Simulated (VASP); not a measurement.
# Cd2SeS (P-4m2) in VASP: further runs

The runs below take Cd2SeS through single point, with PBE.

All numbers are computed with VASP 6.6.1; they aren't measurements. Logs are shortened: lines on timing, memory, paths and dates and some standing lists are left out, and cuts for length are marked.

## Step 1: The cell of the first run

The structure is tetragonal, space group P-4m2 (No. 115). The conventional cell has a = 4.248 Å, b = 4.248 Å, c = 6.001 Å, α = 90.00°, β = 90.00°, γ = 90.00°. S (site symmetry -4m2) has 4 Cd at 2.56 Å within 3.4 Å. Within 3.4 Å of Cd (site symmetry 2mm) lie 2 S at 2.56 Å and 2 Se at 2.64 Å. Se (site symmetry -4m2) has 4 Cd at 2.64 Å within 3.5 Å.

## Step 2: Single point, PBE

File INCAR:

```
  PREC = Accurate
  ENCUT = 500
  EDIFF = 1E-6
  ISMEAR = 0
  SIGMA = 0.01
  LREAL = False
  LASPH = True
  NELM = 120
  ALGO = Normal
  ISIF = 2
  LWAVE = False
  LCHARG = True
  GGA = PE
  LELF = True
  LVHAR = True
  NBANDS = 26
  GGA_COMPAT = False
```

File KPOINTS:

```
Automatic mesh
0
Gamma
  4 4 2
```

File POSCAR:

```
Cd2SeS
1.0
    4.2477477898      0.0000000000      0.0000000000
    0.0000000000      4.2477477898      0.0000000000
    0.0000000000      0.0000000000      6.0010676466
S Cd Se
1 2 1
Direct
    0.0000000000      0.0000000000      0.0000000000
    0.0000000000      0.5000000000      0.7619663864
    0.5000000000      0.0000000000      0.2380336136
    0.5000000000      0.5000000000      0.5000000000
```

Potentials or basis: VASP PAW PBE potentials, release 64 (S, Cd, Se).

Started as:

```bash
$ cat potpaw_PBE.64/S/POTCAR potpaw_PBE.64/Cd/POTCAR potpaw_PBE.64/Se/POTCAR > POTCAR
$ mpirun -np 1 vasp_std > vasp.out
```

OUTCAR:

```text
PREC = Accurate
   ENCUT = 500
   EDIFF = 1E-6
   ISMEAR = 0
   LREAL = False
   LASPH = True
   NELM = 120
   ISIF = 2
   GGA = PE

 ion  position               nearest neighbor table
   1  0.000  0.000  0.000-   2 2.56   3 2.56   2 2.56   3 2.56
   2  0.000  0.500  0.762-   1 2.56   1 2.56   4 2.64   4 2.64
   3  0.500  0.000  0.238-   1 2.56   1 2.56   4 2.64   4 2.64
   4  0.500  0.500  0.500-   2 2.64   3 2.64   3 2.64   2 2.64

  LATTYP: Found a simple tetragonal cell.
 ALAT       =     4.2477477898
 C/A-ratio  =     1.4127645857

  Lattice vectors:

 A1 = (   4.2477477898,   0.0000000000,   0.0000000000)
 A2 = (   0.0000000000,   4.2477477898,   0.0000000000)
 A3 = (   0.0000000000,   0.0000000000,   6.0010676466)

Analysis of symmetry for initial positions (statically):
=====================================================================
 Subroutine PRICEL returns:
 Original cell was already a primitive cell.

 Routine SETGRP: Setting up the symmetry group for a
 simple tetragonal supercell.

 Subroutine GETGRP returns: Found  8 space group operations
 (whereof  8 operations were pure point group operations)
 out of a pool of 16 trial point group operations.

The static configuration has the point symmetry D_2d.

Analysis of symmetry for dynamics (positions and initial velocities):
=====================================================================
 Subroutine PRICEL returns:
 Original cell was already a primitive cell.

 Routine SETGRP: Setting up the symmetry group for a
 simple tetragonal supercell.

 Subroutine GETGRP returns: Found  8 space group operations
 (whereof  8 operations were pure point group operations)
 out of a pool of 16 trial point group operations.

The dynamic configuration has the point symmetry D_2d.

 Subroutine INISYM returns: Found  8 space group operations
 (whereof  8 operations are pure point group operations),
 and found     1 'primitive' translations

----------------------------------------------------------------------------------------

                                     Primitive cell

  volume of cell :     108.2794

  direct lattice vectors                    reciprocal lattice vectors
     4.247747790  0.000000000  0.000000000     0.235418874  0.000000000  0.000000000
     0.000000000  4.247747790  0.000000000     0.000000000  0.235418874  0.000000000
     0.000000000  0.000000000  6.001067647     0.000000000  0.000000000  0.166637015

  length of vectors
     4.247747790  4.247747790  6.001067647     0.235418874  0.235418874  0.166637015

  position of ions in fractional coordinates (direct lattice)
     0.000000000  0.000000000  0.000000000
     0.000000000  0.500000000  0.761966386
     0.500000000  0.000000000  0.238033614
     0.500000000  0.500000000  0.500000000

  ion indices of the primitive-cell ions
   primitive index   ion index
                 1           1
                 2           2
                 3           3
                 4           4

----------------------------------------------------------------------------------------

 KPOINTS: Automatic mesh

Automatic generation of k-mesh.
 Grid dimensions read from file:
 generate k-points for:    4    4    2

 Generating k-lattice:

  Cartesian coordinates                     Fractional coordinates (reciprocal lattice)
     0.058854718  0.000000000  0.000000000     0.250000000  0.000000000  0.000000000
     0.000000000  0.058854718  0.000000000     0.000000000  0.250000000  0.000000000
     0.000000000  0.000000000  0.083318508     0.000000000  0.000000000  0.500000000

  Length of vectors
     0.058854718  0.058854718  0.083318508

  Shift w.r.t. Gamma in fractional coordinates (k-lattice)
     0.000000000  0.000000000  0.000000000

 Subroutine IBZKPT returns following result:
 ===========================================

 Found     12 irreducible k-points:

 Following reciprocal coordinates:
            Coordinates               Weight
  0.000000  0.000000  0.000000      1.000000
  0.250000  0.000000  0.000000      4.000000
  0.500000  0.000000  0.000000      2.000000
  0.250000  0.250000  0.000000      4.000000
  0.500000  0.250000  0.000000      4.000000
  0.500000  0.500000  0.000000      1.000000
  0.000000  0.000000  0.500000      1.000000
  0.250000  0.000000  0.500000      4.000000
  0.500000  0.000000  0.500000      2.000000
  0.250000  0.250000  0.500000      4.000000
  0.500000  0.250000  0.500000      4.000000
  0.500000  0.500000  0.500000      1.000000
   k-points           NKPTS =     12   k-points in BZ     NKDIM =     12   number of bands    NBANDS=     26
   number of dos      NEDOS =    301   number of ions     NIONS =      4
   total plane-waves  NPLWV =  49152
   dimension x,y,z NGX =    32 NGY =   32 NGZ =   48
   dimension x,y,z NGXF=    64 NGYF=   64 NGZF=   96
   ions per type =               1   2   1
   NGX,Y,Z   is equivalent  to a cutoff of  12.52, 12.52, 13.30 a.u.
   NGXF,Y,Z  is equivalent  to a cutoff of  25.05, 25.05, 26.59 a.u.
 SYSTEM =  unknown system
   PREC   = accura    normal or accurate (medium, high low for compatibility)
   ISTART =      0    job   : 0-new  1-cont  2-samecut
   ICHARG =      2    charge: 1-file 2-atom 10-const
   ISPIN  =      1    spin polarized calculation?
   LNONCOLLINEAR =      F non collinear calculations
   LSORBIT =      F    spin-orbit coupling
   LASPH  =      T    aspherical Exc in radial PAW
   ENCUT  =  500.0 eV  36.75 Ry    6.06 a.u.   7.74  7.74 10.94*2*pi/ulx,y,z
   NELM   =    120;   NELMIN=  2; NELMDL= -5     # of ELM steps
   EDIFF  = 0.1E-05   stopping-criterion for ELM
   LREAL  =      F    real-space projection
   EDIFFG = 0.1E-04   stopping-criterion for IOM
   NSW    =      0    number of steps for IOM
   IBRION =     -1    ionic relax: 0-MD 1-quasi-New 2-CG
   NFREE  =      0    steps in history (QN), initial steepest desc. (CG)
   ISIF   =      2    stress and relaxation
   ISYM   =      2    0-nonsym 1-usesym 2-fastsym
   POTIM  = 0.5000    time-step for ionic-motion
   TEBEG  =    0.0;   TEEND  =   0.0 temperature during run
   PSTRESS=    0.0 pullay stress
   NELECT =      36.0000    total number of electrons
   NUPDOWN=      -1.0000    fix difference up-down
   EMIN   =  10.00;   EMAX   =-10.00  energy-range for DOS
   EFERMI =   0.00;   METHOD = LEGACY
   ISMEAR =     0;   SIGMA  =   0.01  broadening in eV -4-tet -1-fermi 0-gaus
   EFERMI_NEDOS =   21; number of points for ismear=-14 and -15
   IALGO  =     38    algorithm
   IMIX   =      4    mixing-type and parameters
     AMIX     =   0.40;   BMIX     =  1.00
     AMIX_MAG =   1.60;   BMIX_MAG =  1.00
  volume/ion in A,a.u.               =      27.07       182.68
  Fermi-wavevector in a.u.,A,eV,Ry     =   1.134123  2.143183 17.500304  1.286236
  Thomas-Fermi vector in A             =   2.270827
   LORBIT       =      0    0 simple, 1 ext, 2 COOP (PROOUT), +10 PAW based schemes
   GGA     = PE    functional components
   LHFCALC =     F    Hartree Fock is set to
   AEXX    =    0.0000 exact exchange contribution
   IVDW    =     0    specifies the selected vdW correction
   LEPSILON=     F    determine dielectric tensor
   LRPA    =     F    only Hartree local field effects (RPA)
 non-spin polarized calculation
 Gauss-broadening in eV      SIGMA  =   0.01
  energy-cutoff  :      500.00
  volume of cell :      108.28
 maximum number of plane-waves:      2768
 NGX is ok and might be reduce to    32
   NGX = 15   NGY = 15   NGZ = 21

 number of electron      36.0000011 magnetization

 Free energy of the ion-electron system (eV)
  ---------------------------------------------------
  ext. energy  EPLUGINS =         0.00000000
  ---------------------------------------------------
  free energy    TOTEN  =       -11.56792895 eV

  energy without entropy =      -11.56792895  energy(sigma->0) =      -11.56792895

 E-fermi :   1.0694     XC(G=0):  -8.9040

 val. band max:        0.9723997179   @ k =   0.0000   0.0000   0.0000
 cond. band min:       1.7360445242   @ k =   0.0000   0.0000   0.0000
 fundamental gap:      0.7636448062
 Fermi energy:         1.0693709776

 k-point     1 :       0.0000    0.0000    0.0000
  band No.  band energies     occupation
      1     -11.4041      2.00000
      2     -10.9058      2.00000
      3      -6.8322      2.00000
      4      -6.8322      2.00000
      5      -6.8282      2.00000
      6      -6.6385      2.00000
[... 18 lines left out ...]
     25      10.0194      0.00000
     26      11.2332      0.00000

 k-point     2 :       0.2500    0.0000    0.0000
  band No.  band energies     occupation
      1     -11.2683      2.00000
      2     -10.9157      2.00000
      3      -6.7939      2.00000
      4      -6.7701      2.00000
      5      -6.7035      2.00000
      6      -6.6605      2.00000
[... 18 lines left out ...]
     25       9.2996      0.00000
     26       9.6713      0.00000

 k-point     3 :       0.5000    0.0000    0.0000
  band No.  band energies     occupation
      1     -11.0500      2.00000
      2     -11.0046      2.00000
      3      -6.7194      2.00000
      4      -6.7128      2.00000
      5      -6.6908      2.00000
      6      -6.6763      2.00000
[... 18 lines left out ...]
     25       8.2191      0.00000
     26       8.4029      0.00000

 k-point     4 :       0.2500    0.2500    0.0000
  band No.  band energies     occupation
      1     -11.1544      2.00000
      2     -10.9051      2.00000
      3      -6.7044      2.00000
      4      -6.6995      2.00000
      5      -6.6753      2.00000
      6      -6.6311      2.00000
[... 18 lines left out ...]
     25       8.7978      0.00000
     26       9.0272      0.00000
[... 148 lines left out ...]
      1     -11.0498      2.00000
      2     -11.0046      2.00000
      3      -6.7175      2.00000
      4      -6.7119      2.00000
      5      -6.6980      2.00000
      6      -6.6737      2.00000
[... 18 lines left out ...]
     25       8.3212      0.00000
     26       8.3389      0.00000

 k-point    11 :       0.5000    0.2500    0.5000
  band No.  band energies     occupation
      1     -10.9857      2.00000
      2     -10.9446      2.00000
      3      -6.7014      2.00000
      4      -6.7005      2.00000
      5      -6.6714      2.00000
      6      -6.6462      2.00000
[... 18 lines left out ...]
     25       9.0907      0.00000
     26       9.1007      0.00000

 k-point    12 :       0.5000    0.5000    0.5000
  band No.  band energies     occupation
      1     -10.9247      2.00000
      2     -10.8876      2.00000
      3      -6.6591      2.00000
      4      -6.6370      2.00000
      5      -6.6370      2.00000
      6      -6.5896      2.00000
[... 18 lines left out ...]
     25       8.8080      0.00000
     26       8.8080      0.00000

------------------------ aborting loop because EDIFF is reached ----------------------------------------

  FORCE on cell =-STRESS in cart. coord.  units (eV):
  Direction    XX          YY          ZZ          XY          YZ          ZX
  --------------------------------------------------------------------------------------
  -------------------------------------------------------------------------------------
  Total        1.2344240      1.2344240      1.1323596      0.0000000     -0.0000000      0.0000000
  in kB       18.2653904     18.2653904     16.7551754      0.0000000     -0.0000000      0.0000000
  external PRESSURE =      17.7619854 kB  Pullay stress =       0.0000000 kB

 VOLUME and BASIS-vectors are now :
 -----------------------------------------------------------------------------
  energy-cutoff  :      500.00
  volume of cell :      108.28
      direct lattice vectors                 reciprocal lattice vectors
     4.247747790  0.000000000  0.000000000     0.235418874  0.000000000  0.000000000
     0.000000000  4.247747790  0.000000000     0.000000000  0.235418874  0.000000000
     0.000000000  0.000000000  6.001067647     0.000000000  0.000000000  0.166637015

 POSITION                                       TOTAL-FORCE (eV/Angst)
 -----------------------------------------------------------------------------------
      0.00000      0.00000      0.00000        -0.000000      0.000000      0.000000
      0.00000      2.12387      4.57261        -0.000000      0.000000      0.010137
      2.12387      0.00000      1.42846         0.000000      0.000000     -0.010137
      2.12387      2.12387      3.00053        -0.000000     -0.000000      0.000000
 -----------------------------------------------------------------------------------
    total drift:                                0.000000      0.000000      0.000000

  FREE ENERGIE OF THE ION-ELECTRON SYSTEM (eV)
  ---------------------------------------------------
  free  energy   TOTEN  =       -11.5679289495 eV

  energy  without entropy=      -11.5679289495  energy(sigma->0) =      -11.56792895
```

Wall time 14 s (1 thread of Intel Xeon 6975P-C (Granite Rapids), shared host); peak memory 0.21 GiB.

Results:

```yaml
Free_energy: -11.5679 eV
Pressure: 1.8 GPa
Largest_force: 0.010 eV/Å
Band_gap_on_the_k_mesh: 0.76 eV
```

Forces on the atoms (eV/Å):
```
S    0.000  0.000  0.000
Cd   0.000  0.000  0.010
Cd   0.000  0.000 -0.010
Se   0.000  0.000  0.000
```

Stress tensor (GPa, compression positive):
```
1.83 0.00 0.00
0.00 1.83 0.00
0.00 0.00 1.68
```

Caveat: the k points lie up to 0.52 Å⁻¹ apart.

## Step 3: Single point, PBE

File INCAR:

```
SYSTEM = Cd2SeS
  PREC = Accurate
  ENCUT = 500
  EDIFF = 1E-6
  ISMEAR = 0
  SIGMA = 0.01
  LREAL = .FALSE.
  LASPH = .TRUE.
  NELM = 120
  ALGO = Normal
  ISIF = 2
  LWAVE = .FALSE.
  LCHARG = .TRUE.
  GGA = PE
  LELF = .TRUE.
  LVHAR = .TRUE.
  NBANDS = 26
  GGA_COMPAT = .FALSE.
```

File KPOINTS:

```
Automatic mesh
0
G
  4 4 2
  0 0 0
```

POSCAR is that of step 2.

Potentials or basis: VASP PAW PBE potentials, release 64 (S, Cd, Se).

Started as:

```bash
$ cat potpaw_PBE.64/S/POTCAR potpaw_PBE.64/Cd/POTCAR potpaw_PBE.64/Se/POTCAR > POTCAR
$ mpirun -np 1 vasp_std > vasp.out
```

Wall time 13 s (1 thread of Intel Xeon 6975P-C (Granite Rapids), shared host); peak memory 0.22 GiB.

Results (log left out):

```yaml
Free_energy: -11.5679 eV
Pressure: 1.8 GPa
Largest_force: 0.010 eV/Å
Band_gap_on_the_k_mesh: 0.76 eV
```

Forces in eV/Å, atoms in the order of the input:
```
S    0.000  0.000  0.000
Cd   0.000  0.000  0.010
Cd   0.000  0.000 -0.010
Se   0.000  0.000  0.000
```

Stress tensor (GPa, compression positive):
```
1.83 0.00 0.00
0.00 1.83 0.00
0.00 0.00 1.68
```

Levels at points of the mesh, in eV from the valence-band top:
| k point | band 14 | band 15 | band 16 | band 17 | band 18 | band 19 | band 20 | band 21 | band 22 | band 23 |
| --- | --- | --- | --- | --- | --- | --- | --- | --- | --- | --- |
| (0.00, 0.00, 0.00) | -1.86 | -1.86 | -0.05 | 0.00 | 0.00 | 0.76 | 3.35 | 3.96 | 6.20 | 6.20 |
| (0.50, 0.00, 0.00) | -3.41 | -2.02 | -1.98 | -1.04 | -0.50 | 3.81 | 3.95 | 5.71 | 6.12 | 6.38 |
| (0.50, 0.50, 0.00) | -3.96 | -1.98 | -1.81 | -1.81 | -1.66 | 3.13 | 3.53 | 3.98 | 3.98 | 8.83 |
| (0.00, 0.00, 0.50) | -2.42 | -1.28 | -1.28 | -0.75 | -0.75 | 3.32 | 3.35 | 4.42 | 4.57 | 7.72 |
| (0.50, 0.00, 0.50) | -4.19 | -1.03 | -0.79 | -0.72 | -0.47 | 2.52 | 2.72 | 6.57 | 6.58 | 6.78 |
| (0.50, 0.50, 0.50) | -3.88 | -2.26 | -2.16 | -2.16 | -2.10 | 5.06 | 5.06 | 5.24 | 5.34 | 6.71 |

Caveat: the k points lie up to 0.52 Å⁻¹ apart.
